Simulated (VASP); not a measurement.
# CuPd2F with PBE: from relaxation to properties, part 3 of 5

What structure does CuPd2F take at this level, and what are its properties? The cell is generated by rule, not measured, and may not be a known phase. Left out of this account: 1 further run (elastic: elastic constants of a metal on too coarse a mesh).

VASP 6.6.1, plane waves and PAW; the level of theory is named at each step.

Still holding for the runs below: This run has no spin polarisation, although Cu can carry a moment. The k-mesh is coarse for a metal.

So far. Step 2 (Full relaxation (PBE)): It ends with forces that vanish by symmetry and a pressure of 0.02 GPa. Step 3 (Second relaxation): It ends with forces that vanish by symmetry and a pressure of -0.02 GPa. The relaxed cell has a = 4.585, c = 3.709 Å (conventional setting).

## Step 4: Density, ELF and potential (PBE)

Level of this step: PBE, no spin polarisation; plane waves and PAW (Cu, Pd, F); invented cell (VASP).

A single point on the relaxed cell gives a clean self-consistent state, with density, ELF and potential written out.

INCAR reads:

```
SYSTEM = CuPd2F
PREC = Accurate
ENCUT = 520
EDIFF = 1E-06
NELM = 100
ISMEAR = 0
SIGMA = 0.05
LREAL = .FALSE.
ALGO = Normal
GGA = PE
LORBIT = 11
LWAVE = .FALSE.
LCHARG = .TRUE.
ISIF = 2
LELF = .TRUE.
LVHAR = .TRUE.
```

POSCAR reads:

```
CuPd2F
1.0
    4.5847834003      0.0000000000      0.0000000000
   -2.2923917002      3.9705388978      0.0000000000
    0.0000000000      0.0000000000      3.7092636661
Cu Pd F
1 2 1
Direct
    0.0000000000      0.0000000000      0.5000000000
    0.3333333300      0.6666666700      0.0000000000
    0.6666666700      0.3333333300      0.0000000000
    0.0000000000      0.0000000000      0.0000000000
```

KPOINTS reads:

```
Automatic mesh
0
Gamma
6 6 6
0 0 0
```

Potentials, in the order of the species: Cu, Pd and F (PBE family, release 64).

Started as:

```bash
$ mpirun -np 2 vasp_std
```

The log of the run:

```text
[banner, memory and clock lines left out]
running    2 mpi-ranks, on    1 nodes
 distrk:  each k-point on    2 cores,    1 groups
 distr:  one band on    1 cores,    2 groups

 POSCAR found type information on POSCAR CuPdF
 POSCAR found :  3 types and       4 ions
 LDA part: xc-table for (Slater+PW92), standard interpolation
 POSCAR, INCAR and KPOINTS ok, starting setup
 FFT: planning ... GRIDC
 FFT: planning ... GRID_SOFT
 FFT: planning ... GRID
 WAVECAR not read
 entering main loop
       N       E                     dE             d eps       ncg     rms          rms(c)
DAV:   1     0.297353779475E+03    0.29735E+03   -0.18259E+04  1344   0.186E+03
DAV:   2     0.478260753366E+01   -0.29257E+03   -0.27650E+03  1536   0.390E+02
DAV:   3    -0.170434848459E+02   -0.21826E+02   -0.20805E+02  1624   0.107E+02
DAV:   4    -0.176104727171E+02   -0.56699E+00   -0.56576E+00  1584   0.174E+01
DAV:   5    -0.176287427489E+02   -0.18270E-01   -0.18268E-01  1888   0.308E+00    0.178E+01
DAV:   6    -0.266552208691E+02   -0.90265E+01   -0.93110E+01  1544   0.223E+02    0.180E+01
DAV:   7    -0.167139709188E+02    0.99412E+01   -0.18618E+01  1768   0.827E+01    0.860E+00
DAV:   8    -0.152672142253E+02    0.14468E+01   -0.30359E+00  1672   0.512E+01    0.437E+00
DAV:   9    -0.153977857025E+02   -0.13057E+00   -0.27325E+00  1720   0.635E+01    0.795E+00
DAV:  10    -0.150516674206E+02    0.34612E+00   -0.32645E+00  1848   0.338E+01    0.102E+00
DAV:  11    -0.150659639747E+02   -0.14297E-01   -0.17158E-01  1992   0.128E+01    0.205E+00
DAV:  12    -0.150157958265E+02    0.50168E-01   -0.81732E-02  1784   0.121E+01    0.284E-01
DAV:  13    -0.150145342553E+02    0.12616E-02   -0.63405E-03  1984   0.893E-01    0.284E-01
DAV:  14    -0.150135182817E+02    0.10160E-02   -0.19557E-03  1968   0.167E+00    0.448E-02
DAV:  15    -0.150135119724E+02    0.63093E-05   -0.43787E-04  2064   0.435E-01    0.309E-02
DAV:  16    -0.150135053463E+02    0.66261E-05   -0.66956E-05  1856   0.259E-01    0.943E-03
DAV:  17    -0.150135043923E+02    0.95401E-06   -0.53916E-06  1288   0.764E-02
   1 F= -.15013504E+02 E0= -.15009768E+02  d E =-.747335E-02
```

It took 21 s on 2 MPI ranks of Intel Xeon 6975P-C (Granite Rapids), shared host; peak memory 0.34 GiB; 40 s of CPU time.

OUTCAR, selected parts (step 4):

```text
  LATTYP: Found a hexagonal cell.
 ALAT       =     4.5847834003
 C/A-ratio  =     0.8090379288

The static configuration has the point symmetry D_6h.

 Found     28 irreducible k-points:

   k-points           NKPTS =     28   k-points in BZ     NKDIM =     28   number of bands    NBANDS=     24

   dimension x,y,z NGX =    36 NGY =   36 NGZ =   28
   dimension x,y,z NGXF=    72 NGYF=   72 NGZF=   56

   ENCUT  =  520.0 eV  38.22 Ry    6.18 a.u.   8.52  8.52  6.90*2*pi/ulx,y,z

   NELECT =      38.0000    total number of electrons

 E-fermi :   4.5727

 k-point     1 :       0.0000    0.0000    0.0000
  band No.  band energies     occupation
    ...
     16       3.7628      2.00000
     17       3.8143      2.00000
     18       3.8143      2.00000
     19       4.2765      2.00000
     20       4.2765      2.00000
     21      10.8848      0.00000
     22      10.8848      0.00000
     23      11.0548      0.00000
     24      12.0220      0.00000

 k-point     2 :       0.1667    0.0000    0.0000
  band No.  band energies     occupation
    ...
     16       3.7521      2.00000
     17       3.7627      2.00000
     18       3.9629      2.00000
     19       4.1411      2.00000
     20       4.2915      2.00000
     21       8.8837      0.00000
     22       9.8949      0.00000
     23      10.6400      0.00000
     24      12.4607      0.00000

  Total        0.1211142      0.1211142     -0.0271540     -0.0000000      0.0000000      0.0000000
  in kB        2.8737550      2.8737550     -0.6443003     -0.0000000      0.0000000      0.0000000
  external PRESSURE =       1.7010699 kB  Pullay stress =       0.0000000 kB

  energy-cutoff  :      520.00
  volume of cell :       67.52
      direct lattice vectors                 reciprocal lattice vectors
     4.584783400  0.000000000  0.000000000     0.218112812  0.125927491  0.000000000
    -2.292391700  3.970538898  0.000000000     0.000000000  0.251854981  0.000000000
     0.000000000  0.000000000  3.709263666     0.000000000  0.000000000  0.269595286

 POSITION                                       TOTAL-FORCE (eV/Angst)
 -----------------------------------------------------------------------------------
      0.00000      0.00000      1.85463        -0.000000      0.000000      0.000000
     -0.00000      2.64703      0.00000        -0.000000     -0.000000      0.000000
      2.29239      1.32351      0.00000         0.000000      0.000000      0.000000
      0.00000      0.00000      0.00000        -0.000000      0.000000      0.000000
 -----------------------------------------------------------------------------------
    total drift:                                0.000000      0.000000     -0.000000

  FREE ENERGIE OF THE ION-ELECTRON SYSTEM (eV)
  ---------------------------------------------------
  free  energy   TOTEN  =       -15.0135043923 eV

  energy  without entropy=      -15.0060310389  energy(sigma->0) =      -15.00976772

 total charge
# of ion       s       p       d       tot
------------------------------------------
    1        0.327   0.232   9.258   9.817
    2        0.351   0.200   8.614   9.165
    3        0.351   0.200   8.614   9.165
    4        1.753   4.323   0.000   6.076
--------------------------------------------------
tot          2.781   4.955  26.487  34.223

[... 1 part as in an earlier step ...]

[... 7 further parts left out ...]
```

Numbers from this step:

| Property | Result |
| --- | --- |
| SCF cycles | 17 |
| bands | 24 |
| free energy (TOTEN) | -15.01 eV |
| energy at zero smearing | -15.01 eV |
| pressure | 0.1701 GPa |

Valence electrons inside each PAW sphere by angular momentum. Sphere charges, by row:

```
atom  s (e)  p (e)  d (e)  tot (e)
 Cu1  0.327  0.232  9.258    9.817
 Pd2  0.351    0.2  8.614    9.165
 Pd3  0.351    0.2  8.614    9.165
  F4  1.753  4.323      0    6.076
```

ELF in the ab plane at fractional z = 0.000, with atoms of Pd and F within 0.2 Å of it. It is the smooth field of the valence electrons, not physical close to the nuclei.

Values, 14 rows by 14 columns, each cell a mean:
```
0.73 0.78 0.45 0.09 0.13 0.23 0.28 0.28 0.21 0.11 0.11 0.58 0.80 0.71
0.76 0.49 0.14 0.11 0.19 0.24 0.24 0.25 0.19 0.08 0.13 0.60 0.80 0.80
0.35 0.12 0.09 0.17 0.13 0.07 0.08 0.16 0.17 0.08 0.11 0.40 0.60 0.58
0.09 0.12 0.19 0.10 0.02 0.00 0.02 0.14 0.18 0.10 0.08 0.11 0.13 0.11
0.16 0.22 0.20 0.03 0.00 0.00 0.07 0.21 0.21 0.15 0.10 0.08 0.08 0.11
0.24 0.28 0.18 0.02 0.01 0.04 0.21 0.27 0.23 0.21 0.18 0.17 0.19 0.21
0.26 0.29 0.20 0.09 0.11 0.21 0.28 0.26 0.27 0.21 0.14 0.16 0.25 0.28
0.24 0.24 0.21 0.18 0.21 0.24 0.25 0.28 0.21 0.07 0.02 0.08 0.24 0.28
0.18 0.13 0.11 0.12 0.14 0.19 0.24 0.21 0.04 0.00 0.00 0.07 0.24 0.23
0.09 0.09 0.09 0.08 0.09 0.14 0.21 0.11 0.01 0.00 0.02 0.13 0.19 0.13
0.24 0.37 0.35 0.17 0.08 0.12 0.18 0.09 0.02 0.03 0.10 0.17 0.11 0.09
0.75 0.80 0.74 0.35 0.09 0.11 0.21 0.20 0.18 0.20 0.19 0.09 0.14 0.45
0.75 0.79 0.80 0.37 0.09 0.13 0.24 0.29 0.28 0.22 0.12 0.12 0.49 0.78
0.58 0.75 0.75 0.24 0.09 0.18 0.24 0.26 0.24 0.16 0.09 0.35 0.76 0.73
```
Columns run along a (4.6 Å), rows up along b (4.6 Å). Atoms in or near the plane, at fractional coordinates: Pd at (0.33, 0.67), Pd at (0.67, 0.33), F at (0.00, 0.00).

Valence density in the ab plane at fractional z = 0.000, with atoms of Pd and F within 0.2 Å of it. It is the smooth field of the valence electrons, not physical close to the nuclei.

Values in e/Å³, 14 rows by 14 columns, each cell a mean:
```
 8  3  1  0  0  0  0  0  0  0  0  1  4  9
 2  1  0  0  1  1  1  1  0  0  0  1  2  4
 0  0  0  1  2  3  2  1  0  0  0  0  1  1
 0  0  1  2  4  5  4  2  0  0  0  0  0  0
 0  0  1  3  6  5  3  1  0  0  0  0  0  0
 0  1  2  4  4  3  1  1  0  0  0  0  0  0
 0  1  1  2  2  1  1  0  1  1  2  1  1  0
 0  0  1  1  1  0  0  1  1  3  4  2  1  0
 0  0  0  0  0  0  0  1  3  5  5  3  1  0
 0  0  0  0  0  0  1  2  4  6  4  2  1  0
 0  0  0  0  0  0  1  2  4  3  2  1  0  0
 2  2  1  0  0  0  1  1  2  1  1  0  0  1
 7  6  2  0  0  0  0  1  1  0  0  0  1  3
13  7  2  0  0  0  0  0  0  0  0  0  2  8
```
Columns run along a (4.6 Å), rows up along b (4.6 Å). Atoms in or near the plane, at fractional coordinates: Pd at (0.33, 0.67), Pd at (0.67, 0.33), F at (0.00, 0.00).

Electrostatic potential energy in the ab plane at fractional z = 0.000, with atoms of Pd and F within 0.2 Å of it. With pseudopotentials it is smooth inside the atoms' cores, unlike the true potential.

Ten even steps from '_' (-66 eV) to '@' (3 eV), each cell a mean:
```
::**@@@@@@@@%%@@@@@@@@@@++..
##@@@@@@%%**++**%%@@@@@@##++
@@@@@@##==::::==%%@@@@@@@@@@
@@@@##--____..==%%@@@@@@@@@@
@@%%++..____..++@@@@@@@@@@@@
@@##==____..==%%@@@@%%%%%%@@
@@##==::--++%%@@%%++====**@@
@@%%##**##%%@@%%==....::++%%
@@@@@@@@@@@@%%++..____::**@@
@@@@@@@@@@@@##--______==%%@@
@@@@@@@@@@@@**::__..--##@@@@
%%##@@@@@@@@##====++##@@@@@@
::--##@@@@@@%%####%%@@@@@@**
..::%%@@@@@@@@@@@@@@@@@@##::
```
Columns run along a (4.6 Å; values clipped at the 3rd and 97th percentile), rows up along b (4.6 Å). Atoms in or near the plane, at fractional coordinates: Pd at (0.33, 0.67), Pd at (0.67, 0.33), F at (0.00, 0.00).

In this run the pressure is 0.17 GPa, small enough to go on.

## Step 5: Band structure (PBE)

Levels along the symmetry lines show where the bands peak and cross; KPOINTS_OPT computes them in the converged potential.

INCAR, as its differences from that of step 4:

```diff
@@ -12,5 +12,3 @@
 LWAVE = .FALSE.
-LCHARG = .TRUE.
-ISIF = 2
-LELF = .TRUE.
-LVHAR = .TRUE.
+LCHARG = .FALSE.
+KPAR = 2
```

POSCAR is that of step 4.

KPOINTS is that of step 4.

KPOINTS_OPT reads:

```
Line mode
16
Line-mode
Reciprocal
  0.00000000   0.00000000   0.00000000 GAMMA
  0.50000000   0.00000000   0.00000000 M

  0.50000000   0.00000000   0.00000000 M
  0.33333333   0.33333333   0.00000000 K

  0.33333333   0.33333333   0.00000000 K
  0.00000000   0.00000000   0.00000000 GAMMA

  0.00000000   0.00000000   0.00000000 GAMMA
  0.00000000   0.00000000   0.50000000 A

  0.00000000   0.00000000   0.50000000 A
  0.50000000   0.00000000   0.50000000 L

  0.50000000   0.00000000   0.50000000 L
  0.33333333   0.33333333   0.50000000 H

  0.33333333   0.33333333   0.50000000 H
  0.00000000   0.00000000   0.50000000 A

  0.50000000   0.00000000   0.50000000 L
  0.50000000   0.00000000   0.00000000 M

  0.33333333   0.33333333   0.00000000 K
  0.33333333   0.33333333   0.50000000 H
```

Started as:

```bash
$ mpirun -np 2 vasp_std
```

The log of the run:

```text
[... set-up lines as in an earlier step ...]
 entering main loop
       N       E                     dE             d eps       ncg     rms          rms(c)
DAV:   1     0.304606708471E+03    0.30461E+03   -0.18295E+04  1304   0.193E+03
DAV:   2     0.100556747328E+02   -0.29455E+03   -0.28186E+03  1444   0.406E+02
DAV:   3    -0.168788614456E+02   -0.26935E+02   -0.25793E+02  1702   0.118E+02
DAV:   4    -0.176020683080E+02   -0.72321E+00   -0.72161E+00  1427   0.200E+01
DAV:   5    -0.176287018161E+02   -0.26634E-01   -0.26631E-01  1774   0.375E+00    0.178E+01
DAV:   6    -0.265358937418E+02   -0.89072E+01   -0.97049E+01  1484   0.233E+02    0.179E+01
DAV:   7    -0.166951271102E+02    0.98408E+01   -0.19612E+01  1722   0.866E+01    0.864E+00
DAV:   8    -0.152512551721E+02    0.14439E+01   -0.36799E+00  1662   0.546E+01    0.430E+00
DAV:   9    -0.154052370620E+02   -0.15398E+00   -0.29321E+00  1719   0.660E+01    0.803E+00
DAV:  10    -0.150514442017E+02    0.35379E+00   -0.32917E+00  1845   0.352E+01    0.983E-01
DAV:  11    -0.150666237761E+02   -0.15180E-01   -0.18912E-01  1877   0.136E+01    0.206E+00
DAV:  12    -0.150155984382E+02    0.51025E-01   -0.95761E-02  1770   0.132E+01    0.256E-01
DAV:  13    -0.150142665625E+02    0.13319E-02   -0.65857E-03  1867   0.957E-01    0.238E-01
DAV:  14    -0.150135034712E+02    0.76309E-03   -0.19639E-03  1915   0.164E+00    0.337E-02
DAV:  15    -0.150135131506E+02   -0.96794E-05   -0.31295E-04  1924   0.254E-01    0.306E-02
DAV:  16    -0.150135049323E+02    0.82183E-05   -0.50548E-05  1701   0.245E-01    0.753E-03
DAV:  17    -0.150135044896E+02    0.44274E-06   -0.49984E-06  1158   0.769E-02
   1 F= -.15013504E+02 E0= -.15009768E+02  d E =-.747255E-02
 Start KPOINTS_OPT (optional k-point list driver)
k-point batch [1-28\144]
       N       E                     dE             ncg
DAV:   1     0.996011330274E+04   -0.87768E+04     1288
DAV:   2     0.157111730208E+04   -0.83890E+04     1498
DAV:   3     0.995307599005E+03   -0.57581E+03     1451
DAV:   4     0.979752732479E+03   -0.15555E+02     1395
DAV:   5     0.979224918436E+03   -0.52781E+00     1715
DAV:   6     0.979206652938E+03   -0.18265E-01     1538
DAV:   7     0.979206413481E+03   -0.23946E-03     1766
DAV:   8     0.979206411516E+03   -0.19654E-05      864
DAV:   9     0.979206411093E+03   -0.42271E-06      679
[...]
k-point batch [141-144\144]
       N       E                     dE             ncg
DAV:   1     0.282005634392E+05   -0.39756E+04      184
DAV:   2     0.270310083531E+05   -0.11696E+04      219
DAV:   3     0.269530416728E+05   -0.77967E+02      221
DAV:   4     0.269494228760E+05   -0.36188E+01      242
DAV:   5     0.269493350199E+05   -0.87856E-01      230
DAV:   6     0.269493308801E+05   -0.41397E-02      244
DAV:   7     0.269493308398E+05   -0.40278E-04      251
DAV:   8     0.269493308393E+05   -0.49760E-06      164
```

The job ended after 66 s (2 MPI ranks; peak memory 0.46 GiB; 2.2 min of CPU time).

Parts of OUTCAR (step 5):

```text
   NELECT =      38.0000    total number of electrons

 E-fermi :   4.5727

 k-point     1 :       0.0000    0.0000    0.0000
  band No.  band energies     occupation
    ...
     16       3.7628      2.00000
     17       3.8143      2.00000
     18       3.8143      2.00000
     19       4.2765      2.00000
     20       4.2765      2.00000
     21      10.8848      0.00000
     22      10.8848      0.00000
     23      11.0549      0.00000

  Total        0.1030628      0.1030628     -0.0411660     -0.0000000     -0.0000000      0.0000000
  in kB        2.4454374      2.4454374     -0.9767723     -0.0000000     -0.0000000      0.0000000
  external PRESSURE =       1.3047008 kB  Pullay stress =       0.0000000 kB

 POSITION                                       TOTAL-FORCE (eV/Angst)
 -----------------------------------------------------------------------------------
      0.00000      0.00000      1.85463        -0.000000      0.000000      0.000000
     -0.00000      2.64703      0.00000        -0.000000      0.000000     -0.000000
      2.29239      1.32351      0.00000         0.000000     -0.000000      0.000000
      0.00000      0.00000      0.00000        -0.000000      0.000000      0.000000
 -----------------------------------------------------------------------------------
    total drift:                                0.000000      0.000000     -0.000000

  FREE ENERGIE OF THE ION-ELECTRON SYSTEM (eV)
  ---------------------------------------------------
  free  energy   TOTEN  =       -15.0135044896 eV

  energy  without entropy=      -15.0060319346  energy(sigma->0) =      -15.00976821

[... 9 parts as in an earlier step ...]

[... 8 further parts left out ...]
```

Spin-orbit coupling is off here; it would split degenerate levels.

This step gave:

| Item | Value |
| --- | --- |
| bands | 23 |
| pressure | 0.1305 GPa |

Electronic bands along the path, in eV, zero at the Fermi level; # counts the bands kept:

```csv
point,#15,#16,#17,#18,#19,#20
Γ,-0.81,-0.76,-0.76,-0.30,-0.30,6.31
0.47 of the way,-0.83,-0.77,-0.53,-0.51,-0.27,3.43
M,-0.91,-0.66,-0.26,-0.23,-0.04,1.22
0.47 of the way,-0.93,-0.74,-0.18,0.01,0.22,1.20
K,-0.90,-0.90,-0.14,0.33,0.86,1.36
0.47 of the way,-0.84,-0.70,-0.65,-0.25,-0.23,3.09
Γ,-0.81,-0.76,-0.76,-0.30,-0.30,6.31
0.53 of the way,-0.73,-0.50,-0.50,-0.39,-0.27,3.77
A,-0.78,-0.69,-0.69,-0.01,0.55,1.84
0.47 of the way,-0.49,-0.47,-0.31,-0.04,0.92,1.72
L,-0.34,-0.33,-0.25,0.00,2.02,2.71
0.47 of the way,-0.28,-0.26,-0.24,0.15,2.33,3.05
H,-0.25,-0.18,-0.18,0.34,3.25,3.25
0.53 of the way,-0.42,-0.33,-0.25,-0.04,1.06,1.75
A,-0.78,-0.69,-0.69,-0.01,0.55,1.84
jump to L,-0.34,-0.33,-0.25,0.00,2.02,2.71
0.53 of the way,-0.69,-0.58,-0.31,-0.23,0.95,1.35
M,-0.91,-0.66,-0.26,-0.23,-0.04,1.22
jump to K,-0.90,-0.90,-0.14,0.33,0.86,1.36
0.53 of the way,-0.55,-0.55,-0.20,0.34,1.83,1.83
H,-0.25,-0.18,-0.18,0.34,3.25,3.25
```

Of the projections kept (Cu, Pd, F), the largest for each band there; the rest of the weight can lie on other orbitals:

| point | #15 | #16 | #17 | #18 | #19 | #20 |
| --- | --- | --- | --- | --- | --- | --- |
| Γ | Pd 1.00 | Pd 0.85 | Pd 0.85 | Pd 0.91 | Pd 0.91 | Pd 0.88 |
| M | Pd 0.70 | Pd 0.92 | Pd 0.93 | Pd 1.00 | Cu 0.56 | Pd 0.87 |
| K | Pd 0.78 | Pd 0.78 | Pd 1.00 | Pd 1.00 | Cu 0.61 | Pd 0.76 |
| Γ | Pd 1.00 | Pd 0.85 | Pd 0.85 | Pd 0.91 | Pd 0.91 | Pd 0.88 |
| A | Pd 0.99 | Pd 0.82 | Pd 0.82 | Pd 1.00 | Pd 0.97 | Cu 0.58 |
| L | Pd 1.00 | Cu 0.59 | Pd 0.92 | Pd 0.96 | Pd 0.83 | Pd 0.93 |

There is no gap at this level.

(Part 3 of 5 ends here.)

[Lines on the potential files, build, host, timing and source positions are cut from VASP's logs without a mark.]

[Logs are printed without paths, hosts, clocks, repeated set-up lines and the standing remarks that a program may print on its own settings, such as how far it seeks lower states.]

[Hosts, paths, dates, database ids (printed as entryN), source tags and the programs' standing remarks are cut or masked in the printed files.]

[A measured line is paired with the nearest computed mode of its activity, which favours agreement.]

[In band tables of VASP the shares of atoms and orbitals are scaled to a sum of 1 inside the atoms' spheres.]
